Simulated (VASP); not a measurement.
Computed with LDA (Ceperley-Alder, Perdew-Zunger), VASP's LDA PAW potentials (set 64) (plane waves; VASP).

The input files of a VASP run:

INCAR:
```
LASPH = .True.
SYSTEM = YSi
PREC = Accurate
EDIFF = 1E-7
ISMEAR = 0
LWAVE = .False.
SIGMA = 0.05   # width (eV)
LORBIT = 11
LMAXMIX = 4   # l cut-off of mixed one-centre charges
ICHARG = 11
LREAL = .False.   # projection in real space or not
NELM = 100   # most electronic steps
LCHARG = .False.
ALGO = Normal
ENCUT = 400   # plane-wave cut-off (eV)
```

File KPOINTS:
```
k-points along high-symmetry lines
8
Line-mode
Reciprocal
  0.000000   0.000000   0.000000 ! GAMMA
 -0.500000   0.500000   0.000000 ! Y

 -0.500000   0.500000   0.000000 ! Y
 -0.291136   0.708864   0.000000 ! C_0

  0.291136   0.291136   0.000000 ! SIGMA_0
  0.000000   0.000000   0.000000 ! GAMMA

  0.000000   0.000000   0.000000 ! GAMMA
  0.000000   0.000000   0.500000 ! Z

  0.000000   0.000000   0.500000 ! Z
  0.291136   0.291136   0.500000 ! A_0

 -0.291136   0.708864   0.500000 ! E_0
 -0.500000   0.500000   0.500000 ! T

 -0.500000   0.500000   0.500000 ! T
 -0.500000   0.500000   0.000000 ! Y

  0.000000   0.000000   0.000000 ! GAMMA
  0.000000   0.500000   0.000000 ! S

  0.000000   0.500000   0.000000 ! S
  0.000000   0.500000   0.500000 ! R

  0.000000   0.500000   0.500000 ! R
  0.000000   0.000000   0.500000 ! Z

  0.000000   0.000000   0.500000 ! Z
 -0.500000   0.500000   0.500000 ! T
```

POSCAR:
```
YSi
1.0
  2.0977184859  -5.1870362281   0.0000000000
  2.0977184859   5.1870362281   0.0000000000
  0.0000000000   0.0000000000   3.7870166305
Y Si
2 2
direct
  0.1402243014   0.8597756986   0.2500000000
  0.8597756986   0.1402243014   0.7500000000
  0.4239059191   0.5760940809   0.2500000000
  0.5760940809   0.4239059191   0.7500000000
```

POTCAR, in this order: Y_sv Si (LDA.64 set). Program: vasp_std. Read from the step before: CHGCAR.

The resulting files:

File OUTCAR:
```
 ion  position               nearest neighbor table
   1  0.140  0.860  0.250-   4 2.90   4 2.90   4 2.90   4 2.90   3 2.94   3 3.07   3 3.07   2 3.47
                             2 3.47   2 3.63   2 3.63   2 3.63   2 3.63
   2  0.860  0.140  0.750-   3 2.90   3 2.90   3 2.90   3 2.90   4 2.94   4 3.07   4 3.07   1 3.47
                             1 3.47   1 3.63   1 3.63   1 3.63   1 3.63
   3  0.424  0.576  0.250-   4 2.47   4 2.47   2 2.90   2 2.90   2 2.90   2 2.90   1 2.94   1 3.07
                             1 3.07
   4  0.576  0.424  0.750-   3 2.47   3 2.47   1 2.90   1 2.90   1 2.90   1 2.90   2 2.94   2 3.07
                             2 3.07
  LATTYP: Found a base centered orthorhombic cell.
 ALAT       =     4.1954369718
 B/A-ratio  =     2.4727036840
 C/A-ratio  =     0.9026512985
 Subroutine PRICEL returns:
 Original cell was already a primitive cell.
 Subroutine GETGRP returns: Found  8 space group operations
The static configuration has the point symmetry C_2h.
 The point group associated with its full space group is D_2h.
The dynamic configuration has the point symmetry C_2h.
 Subroutine INISYM returns: Found  8 space group operations
   k-points           NKPTS =     88   k-points in BZ     NKDIM =     88   number of bands    NBANDS=     19
   number of dos      NEDOS =    301   number of ions     NIONS =      4
   total plane-waves  NPLWV =  36288
   dimension x,y,z NGX =    36 NGY =   36 NGZ =   28
   dimension x,y,z NGXF=    72 NGYF=   72 NGZF=   56
...
```

File OSZICAR:
```
       N       E                     dE             d eps       ncg     rms          rms(c)
DAV:   1     0.110344496111E+03    0.11034E+03   -0.13050E+04  3360   0.123E+03
DAV:   2    -0.192015936847E+02   -0.12955E+03   -0.12522E+03  4143   0.280E+02
DAV:   3    -0.289122472397E+02   -0.97107E+01   -0.95813E+01  5793   0.503E+01
DAV:   4    -0.292984388677E+02   -0.38619E+00   -0.38458E+00  4431   0.100E+01
DAV:   5    -0.293094503671E+02   -0.11011E-01   -0.11006E-01  4920   0.154E+00
DAV:   6    -0.293095941066E+02   -0.14374E-03   -0.14372E-03  4490   0.165E-01
DAV:   7    -0.293095971117E+02   -0.30052E-05   -0.30049E-05  5005   0.220E-02
DAV:   8    -0.293095971965E+02   -0.84826E-07   -0.84788E-07  4010   0.270E-03
   1 F= -.29309597E+02 E0= -.29308054E+02  d E =-.308732E-02
```

### OUTCAR
```
 val. band max:        5.6702374467   @ k =  -0.5000   0.5000   0.5000

 cond. band min:       5.7085970409   @ k =   0.0000   0.0000   0.2857



 k-point     1 :       0.0000    0.0000    0.0000
  band No.  band energies     occupation
      1     -36.0651      2.00000
      2     -35.9876      2.00000
      3     -16.5102      2.00000
      4     -16.2852      2.00000
      5     -16.2179      2.00000
      6     -16.1976      2.00000
      7     -16.0147      2.00000
      8     -16.0023      2.00000
      9      -4.7502      2.00000
     10      -0.2699      2.00000
     11       3.0032      2.00000
     12       3.4589      2.00000
     13       4.1184      2.00000
     14       4.3903      2.00000
     15       6.0137      0.00000
     16       6.6023      0.00000
     17       7.5100      0.00000
     18       8.3678      0.00000
     19       8.3982      0.00000

 k-point     2 :      -0.0714    0.0714    0.0000
  band No.  band energies     occupation
      1     -36.0641      2.00000
      2     -35.9885      2.00000
      3     -16.5052      2.00000
      4     -16.2905      2.00000
      5     -16.2153      2.00000
      6     -16.1922      2.00000
      7     -16.0213      2.00000
      8     -16.0051      2.00000
      9      -4.7304      2.00000
     10      -0.3043      2.00000
     11       3.0376      2.00000
     12       3.4701      2.00000
     13       4.1060      2.00000
     14       4.4226      2.00000
     15       5.9378      0.00000
     16       6.6238      0.00000
     17       7.5277      0.00000
     18       8.1694      0.00000
     19       8.6133      0.00000

 k-point     3 :      -0.1429    0.1429    0.0000
  band No.  band energies     occupation
      1     -36.0613      2.00000
      2     -35.9914      2.00000
      3     -16.4905      2.00000
      4     -16.3029      2.00000
      5     -16.2075      2.00000
      6     -16.1796      2.00000
      7     -16.0404      2.00000
      8     -16.0132      2.00000
...
```

The density is held fixed in this step, so its total energy and stress have no physical meaning.

YSi is a metal here: 14 bands are filled at Γ but 15 at Y. The "val. band max" and "cond. band min" are only the highest filled and lowest empty levels at the sampled k-points, and their difference isn't a band gap.

The structure comes from a computed database's YSi entry (Cmcm); how it stands against other phases isn't given here. It was relaxed first, which changed the volume by -5 %.
